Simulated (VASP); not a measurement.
# Rb2BrCl (R-3m) in VASP: single point with HSE06

Aim: the single point of Rb2BrCl with HSE06.

Everything below comes from runs of VASP 6.6.1. Logs are shortened: lines on timing, memory, paths and dates and some standing lists are left out, and cuts for length are marked.

## 1. The cell of the first run

Symmetry: R-3m, No. 166, trigonal system. Conventional cell: a = 4.707 Å, b = 4.707 Å, c = 23.462 Å, α = 90.00°, β = 90.00°, γ = 120.00°. Within 4.3 Å of Cl (site symmetry -3m) lie 6 Rb at 3.29 Å. Within 4.5 Å of Br (site symmetry -3m) lie 6 Rb at 3.40 Å. Within 4.3 Å of Rb (site symmetry 3m) lie 3 Cl at 3.29 Å and 3 Br at 3.40 Å.

## 2. Single point, HSE06 (biaxial xy strain -1.6%)

Contents of POSCAR:

```
Rb2BrCl
1.0
    2.3533904223      1.3587305938      7.8205419896
   -2.3533904223      1.3587305938      7.8205419896
    0.0000000000     -2.7174611877      7.8205419896
Cl Br Rb
1 1 2
Direct
    1.0000000000      0.0000000000      0.0000000000
    0.5000000000      0.5000000000      0.5000000000
    0.2539867069      0.2539867069      0.2539867069
    0.7460132931      0.7460132931      0.7460132931
```

Contents of INCAR.step1:

```
  PREC = Accurate
  ENCUT = 520
  EDIFF = 1E-5
  ISMEAR = 0
  SIGMA = 0.01
  LREAL = F
  LASPH = T
  NELM = 60
  ALGO = Normal
  ISIF = 2
  LWAVE = T
  LCHARG = F
  NBANDS = 24
  GGA = PE
  KPAR = 2
```

Contents of INCAR.step2:

```
  PREC = Accurate
  ENCUT = 520
  EDIFF = 1E-6
  ISMEAR = 0
  SIGMA = 0.01
  LREAL = F
  LASPH = T
  NELM = 60
  ALGO = Normal
  ISIF = 2
  LWAVE = F
  LCHARG = F
  GGA = PE
  LHFCALC = T
  HFSCREEN = 0.2079
  PRECFOCK = Normal
  NBANDS = 24
  ISTART = 1
  KPAR = 2
```

Contents of KPOINTS:

```
regular mesh
0
Gamma
  4 4 4
```

Potentials or basis: VASP PAW PBE potentials, release 64 (Cl, Br, Rb_sv).

Run with:

```console
cat potpaw_PBE.64/Cl/POTCAR potpaw_PBE.64/Br/POTCAR potpaw_PBE.64/Rb_sv/POTCAR > POTCAR
cp INCAR.step1 INCAR
mpirun -np 2 vasp_std > vasp.out
cp INCAR.step2 INCAR
mpirun -np 2 vasp_std > vasp.out
```

OUTCAR:

```text
PREC = Accurate
   ENCUT = 520
   EDIFF = 1E-6
   ISMEAR = 0
   LREAL = F
   LASPH = T
   NELM = 60
   ISIF = 2
   GGA = PE
   LHFCALC = T
   HFSCREEN = 0.2079
   PRECFOCK = Normal
   ISTART = 1

 ion  position               nearest neighbor table
   1  0.000  0.000  0.000-   4 3.29   4 3.29   3 3.29   3 3.29   4 3.29   3 3.29
   2  0.500  0.500  0.500-   3 3.40   3 3.40   4 3.40   4 3.40   3 3.40   4 3.40
   3  0.254  0.254  0.254-   1 3.29   1 3.29   1 3.29   2 3.40   2 3.40   2 3.40   4 4.61   4 4.61
                             4 4.61   4 4.92   4 4.92   4 4.92
   4  0.746  0.746  0.746-   1 3.29   1 3.29   1 3.29   2 3.40   2 3.40   2 3.40   3 4.61   3 4.61
                             3 4.61   3 4.92   3 4.92   3 4.92

  LATTYP: Found a trigonal (rhomboedric) cell.
 ALAT       =     8.2792193060
 COS(alpha) =     0.8384008077

  Lattice vectors:

 A1 = (   2.3533904223,   1.3587305938,   7.8205419896)
 A2 = (  -2.3533904223,   1.3587305938,   7.8205419896)
 A3 = (   0.0000000000,  -2.7174611877,   7.8205419896)

Analysis of symmetry for initial positions (statically):
=====================================================================
 Subroutine PRICEL returns:
 Original cell was already a primitive cell.

 Routine SETGRP: Setting up the symmetry group for a
 trigonal (rhombohedral) supercell.

 Subroutine GETGRP returns: Found 12 space group operations
 (whereof 12 operations were pure point group operations)
 out of a pool of 12 trial point group operations.

The static configuration has the point symmetry D_3d.

Analysis of symmetry for dynamics (positions and initial velocities):
=====================================================================
 Subroutine PRICEL returns:
 Original cell was already a primitive cell.

 Routine SETGRP: Setting up the symmetry group for a
 trigonal (rhombohedral) supercell.

 Subroutine GETGRP returns: Found 12 space group operations
 (whereof 12 operations were pure point group operations)
 out of a pool of 12 trial point group operations.

The dynamic configuration has the point symmetry D_3d.

 Subroutine INISYM returns: Found 12 space group operations
 (whereof 12 operations are pure point group operations),
 and found     1 'primitive' translations

----------------------------------------------------------------------------------------

                                     Primitive cell

  volume of cell :     150.0429

  direct lattice vectors                    reciprocal lattice vectors
     2.353390422  1.358730594  7.820541990     0.212459435  0.122663512  0.042622792
    -2.353390422  1.358730594  7.820541990    -0.212459435  0.122663512  0.042622792
     0.000000000 -2.717461188  7.820541990     0.000000000 -0.245327024  0.042622792

  length of vectors
     8.279219306  8.279219306  8.279219306     0.249002111  0.249002111  0.249002111

  position of ions in fractional coordinates (direct lattice)
     0.000000000  0.000000000  0.000000000
     0.500000000  0.500000000  0.500000000
     0.253986707  0.253986707  0.253986707
     0.746013293  0.746013293  0.746013293

  ion indices of the primitive-cell ions
   primitive index   ion index
                 1           1
                 2           2
                 3           3
                 4           4

----------------------------------------------------------------------------------------

 KPOINTS: regular mesh

Automatic generation of k-mesh.
 Grid dimensions read from file:
 generate k-points for:    4    4    4

 Generating k-lattice:

  Cartesian coordinates                     Fractional coordinates (reciprocal lattice)
     0.053114859  0.030665878  0.010655698     0.250000000 -0.000000000  0.000000000
    -0.053114859  0.030665878  0.010655698    -0.000000000  0.250000000  0.000000000
     0.000000000 -0.061331756  0.010655698     0.000000000  0.000000000  0.250000000

  Length of vectors
     0.062250528  0.062250528  0.062250528

  Shift w.r.t. Gamma in fractional coordinates (k-lattice)
     0.000000000  0.000000000  0.000000000

 Subroutine IBZKPT returns following result:
 ===========================================

 Found     13 irreducible k-points:

 Following reciprocal coordinates:
            Coordinates               Weight
  0.000000  0.000000  0.000000      1.000000
  0.250000  0.000000 -0.000000      6.000000
  0.500000  0.000000 -0.000000      3.000000
  0.250000  0.250000 -0.000000      6.000000
  0.500000  0.250000 -0.000000     12.000000
 -0.250000  0.250000  0.000000      6.000000
  0.500000  0.500000 -0.000000      3.000000
  0.250000  0.250000  0.250000      2.000000
  0.500000  0.250000  0.250000      6.000000
 -0.250000  0.250000  0.250000      6.000000
  0.500000  0.500000  0.250000      6.000000
 -0.250000  0.500000  0.250000      6.000000
  0.500000  0.500000  0.500000      1.000000
   k-points           NKPTS =     13   k-points in BZ     NKDIM =     64   number of bands    NBANDS=     24
   number of dos      NEDOS =    301   number of ions     NIONS =      4
   total plane-waves  NPLWV = 262144
   dimension x,y,z NGX =    64 NGY =   64 NGZ =   64
   dimension x,y,z NGXF=   128 NGYF=  128 NGZF=  128
   ions per type =               1   1   2
   NGX,Y,Z   is equivalent  to a cutoff of  12.85, 12.85, 12.85 a.u.
   NGXF,Y,Z  is equivalent  to a cutoff of  25.70, 25.70, 25.70 a.u.
 SYSTEM =  unknown system
   PREC   = accura    normal or accurate (medium, high low for compatibility)
   ISTART =      1    job   : 0-new  1-cont  2-samecut
   ICHARG =      0    charge: 1-file 2-atom 10-const
   ISPIN  =      1    spin polarized calculation?
   LNONCOLLINEAR =      F non collinear calculations
   LSORBIT =      F    spin-orbit coupling
   LASPH  =      T    aspherical Exc in radial PAW
   ENCUT  =  520.0 eV  38.22 Ry    6.18 a.u.  15.39 15.39 15.39*2*pi/ulx,y,z
   NELM   =     60;   NELMIN=  2; NELMDL=  0     # of ELM steps
   EDIFF  = 0.1E-05   stopping-criterion for ELM
   LREAL  =      F    real-space projection
   EDIFFG = 0.1E-04   stopping-criterion for IOM
   NSW    =      0    number of steps for IOM
   IBRION =     -1    ionic relax: 0-MD 1-quasi-New 2-CG
   NFREE  =      0    steps in history (QN), initial steepest desc. (CG)
   ISIF   =      2    stress and relaxation
   ISYM   =      3    0-nonsym 1-usesym 2-fastsym
   POTIM  = 0.5000    time-step for ionic-motion
   TEBEG  =    0.0;   TEEND  =   0.0 temperature during run
   PSTRESS=    0.0 pullay stress
   NELECT =      32.0000    total number of electrons
   NUPDOWN=      -1.0000    fix difference up-down
   EMIN   =  10.00;   EMAX   =-10.00  energy-range for DOS
   EFERMI =   0.00;   METHOD = LEGACY
   ISMEAR =     0;   SIGMA  =   0.01  broadening in eV -4-tet -1-fermi 0-gaus
   EFERMI_NEDOS =   21; number of points for ismear=-14 and -15
   IALGO  =     38    algorithm
   IMIX   =      1    mixing-type and parameters
     AMIX     =   0.40;   BMIX     =  1.00
     AMIX_MAG =   1.60;   BMIX_MAG =  1.00
  volume/ion in A,a.u.               =      37.51       253.13
  Fermi-wavevector in a.u.,A,eV,Ry     =   0.978107  1.848354 13.016601  0.956693
  Thomas-Fermi vector in A             =   2.108857
   LORBIT       =      0    0 simple, 1 ext, 2 COOP (PROOUT), +10 PAW based schemes
   GGA     = PE    functional components
   LHFCALC =     T    Hartree Fock is set to
   PRECFOCK=normal    Normal, Fast or Accurate (Low or Medium for compatibility)
   ENCUT4O =  -1.0   cutoff for four orbital integrals eV
   NKREDX  =     1    reduce k-point grid by
   NKREDY  =     1    reduce k-point grid by
   NKREDZ  =     1    reduce k-point grid by
   AEXX    =    0.2500 exact exchange contribution
   HFSCREEN=    0.2079 screening length (either q_TF or 0.3 A-1)
   HFSCREENC=   0.2079 screening length for correlation (either q_TF or 0.3 A-1)
   ENCUTFOCK=  -1.0 apply spherical cutoff to Coloumb kernel
   IVDW    =     0    specifies the selected vdW correction
   LEPSILON=     F    determine dielectric tensor
   LRPA    =     F    only Hartree local field effects (RPA)
 non-spin polarized calculation
 Gauss-broadening in eV      SIGMA  =   0.01
  energy-cutoff  :      520.00
  volume of cell :      150.04
 maximum number of plane-waves:      4055
 NGX is ok and might be reduce to    64
  NGX = 48; NGY = 48; NGZ = 48

 number of electron      32.0000000 magnetization

 Free energy of the ion-electron system (eV)
  ---------------------------------------------------
  ext. energy  EPLUGINS =         0.00000000
  ---------------------------------------------------
  free energy    TOTEN  =       -14.78279799 eV

  energy without entropy =      -14.78279799  energy(sigma->0) =      -14.78279799

 E-fermi :  -2.3917     XC(G=0):  -6.1542

 val. band max:       -2.4723787195   @ k =   0.0000   0.0000   0.0000
 cond. band min:       3.2193461092   @ k =   0.0000   0.0000   0.0000
 fundamental gap:      5.6917248287
 Fermi energy:        -2.3917171054

 k-point     1 :       0.0000    0.0000    0.0000
  band No.  band energies     occupation
      1     -28.4839      2.00000
      2     -28.4694      2.00000
      3     -16.1768      2.00000
      4     -15.6539      2.00000
      5     -11.3904      2.00000
      6     -11.3904      2.00000
[... 16 lines left out ...]
     23       7.3012      0.00000
     24       7.3012      0.00000

 k-point     2 :       0.2500    0.0000   -0.0000
  band No.  band energies     occupation
      1     -28.4768      2.00000
      2     -28.4667      2.00000
      3     -16.1663      2.00000
      4     -15.6311      2.00000
      5     -11.5218      2.00000
      6     -11.4208      2.00000
[... 16 lines left out ...]
     23       7.7825      0.00000
     24       7.7904      0.00000

 k-point     3 :       0.5000    0.0000   -0.0000
  band No.  band energies     occupation
      1     -28.4676      2.00000
      2     -28.4661      2.00000
      3     -16.1572      2.00000
      4     -15.6064      2.00000
      5     -11.5263      2.00000
      6     -11.4818      2.00000
[... 16 lines left out ...]
     23       8.3221      0.00000
     24       8.6225      0.00000

 k-point     4 :       0.2500    0.2500   -0.0000
  band No.  band energies     occupation
      1     -28.4765      2.00000
      2     -28.4670      2.00000
      3     -16.1666      2.00000
      4     -15.6309      2.00000
      5     -11.5029      2.00000
      6     -11.4358      2.00000
[... 16 lines left out ...]
     23       8.0463      0.00000
     24       8.2130      0.00000

 k-point     5 :       0.5000    0.2500   -0.0000
  band No.  band energies     occupation
      1     -28.4685      2.00000
      2     -28.4652      2.00000
      3     -16.1572      2.00000
      4     -15.6057      2.00000
      5     -11.5541      2.00000
      6     -11.5070      2.00000
[... 16 lines left out ...]
     23       8.2165      0.00000
     24       8.2983      0.00000

 k-point     6 :      -0.2500    0.2500    0.0000
  band No.  band energies     occupation
      1     -28.4691      2.00000
      2     -28.4647      2.00000
      3     -16.1575      2.00000
      4     -15.6048      2.00000
      5     -11.5609      2.00000
      6     -11.5498      2.00000
[... 16 lines left out ...]
     23       7.7614      0.00000
     24       7.9682      0.00000
[... 82 lines left out ...]
 k-point    10 :      -0.2500    0.2500    0.2500
  band No.  band energies     occupation
      1     -28.4684      2.00000
      2     -28.4654      2.00000
      3     -16.1594      2.00000
      4     -15.6034      2.00000
      5     -11.5917      2.00000
      6     -11.4681      2.00000
[... 16 lines left out ...]
     23       8.5002      0.00000
     24       8.6536      0.00000

 k-point    11 :       0.5000    0.5000    0.2500
  band No.  band energies     occupation
      1     -28.4741      2.00000
      2     -28.4694      2.00000
      3     -16.1668      2.00000
      4     -15.6310      2.00000
      5     -11.4563      2.00000
      6     -11.4484      2.00000
[... 16 lines left out ...]
     23       8.1534      0.00000
     24       8.2130      0.00000

 k-point    12 :      -0.2500    0.5000    0.2500
  band No.  band energies     occupation
      1     -28.4677      2.00000
      2     -28.4661      2.00000
      3     -16.1570      2.00000
      4     -15.6066      2.00000
      5     -11.5137      2.00000
      6     -11.4946      2.00000
[... 16 lines left out ...]
     23       8.4074      0.00000
     24       8.5778      0.00000

 k-point    13 :       0.5000    0.5000    0.5000
  band No.  band energies     occupation
      1     -28.4792      2.00000
      2     -28.4741      2.00000
      3     -16.1755      2.00000
      4     -15.6556      2.00000
      5     -11.3904      2.00000
      6     -11.3904      2.00000
[... 16 lines left out ...]
     23       7.1198      0.00000
     24       7.1198      0.00000

------------------------ aborting loop because EDIFF is reached ----------------------------------------

  FORCE on cell =-STRESS in cart. coord.  units (eV):
  Direction    XX          YY          ZZ          XY          YZ          ZX
  --------------------------------------------------------------------------------------
  -------------------------------------------------------------------------------------
  Total        0.8423645      0.8423645      0.7114468      0.0000000     -0.0000000      0.0000000
  in kB        8.9948760      8.9948760      7.5969198      0.0000000     -0.0000000      0.0000000
  external PRESSURE =       8.5288906 kB  Pullay stress =       0.0000000 kB

 VOLUME and BASIS-vectors are now :
 -----------------------------------------------------------------------------
  energy-cutoff  :      520.00
  volume of cell :      150.04
      direct lattice vectors                 reciprocal lattice vectors
     2.353390422  1.358730594  7.820541990     0.212459435  0.122663512  0.042622792
    -2.353390422  1.358730594  7.820541990    -0.212459435  0.122663512  0.042622792
     0.000000000 -2.717461188  7.820541990     0.000000000 -0.245327024  0.042622792

 POSITION                                       TOTAL-FORCE (eV/Angst)
 -----------------------------------------------------------------------------------
      0.00000      0.00000      0.00000        -0.000000      0.000000      0.000000
      0.00000     -0.00000     11.73081         0.000000      0.000000      0.000000
      0.00000     -0.00000      5.95894         0.000000      0.000000     -0.008596
      0.00000     -0.00000     17.50268         0.000000     -0.000000      0.008596
 -----------------------------------------------------------------------------------
    total drift:                               -0.000000      0.000000     -0.000000

  FREE ENERGIE OF THE ION-ELECTRON SYSTEM (eV)
  ---------------------------------------------------
  free  energy   TOTEN  =       -14.7827979936 eV

  energy  without entropy=      -14.7827979936  energy(sigma->0) =      -14.78279799
```

It took 2.5 h on 2 MPI ranks of Intel Xeon Platinum 8259CL at 2.50GHz (Skylake/Cascade Lake), shared host; peak memory 0.77 GiB.

Results:

| Property | Result |
| --- | --- |
| Free energy | -14.7828 eV |
| Pressure | 0.9 GPa |
| Largest force | 0.009 eV/Å |
| Band gap on the k mesh | 5.69 eV |

Forces on the atoms (eV/Å):
```
Cl   0.000  0.000  0.000
Br   0.000  0.000  0.000
Rb   0.000  0.000 -0.009
Rb   0.000  0.000  0.009
```

Levels at points of the mesh, in eV from the valence-band top:
| k point | band 12 | band 13 | band 14 | band 15 | band 16 | band 17 | band 18 | band 19 | band 20 | band 21 |
| --- | --- | --- | --- | --- | --- | --- | --- | --- | --- | --- |
| (0.00, 0.00, 0.00) | -0.79 | -0.79 | -0.20 | 0.00 | 0.00 | 5.69 | 8.20 | 8.74 | 8.79 | 8.79 |
| (0.50, 0.00, 0.00) | -0.83 | -0.79 | -0.66 | -0.34 | -0.16 | 7.73 | 7.80 | 8.50 | 8.98 | 10.54 |
| (0.50, 0.50, 0.00) | -0.85 | -0.81 | -0.50 | -0.27 | -0.14 | 6.88 | 8.27 | 8.76 | 8.96 | 10.57 |
| (0.50, 0.50, 0.50) | -0.76 | -0.76 | -0.55 | -0.05 | -0.05 | 6.93 | 7.02 | 8.23 | 8.74 | 9.50 |

Caveat: the cell differs from its parent crystal (biaxial xy strain -1.6%); the PAW data sets were made with another functional, which shifts forces and pressure a little. A k mesh can miss the band edges.
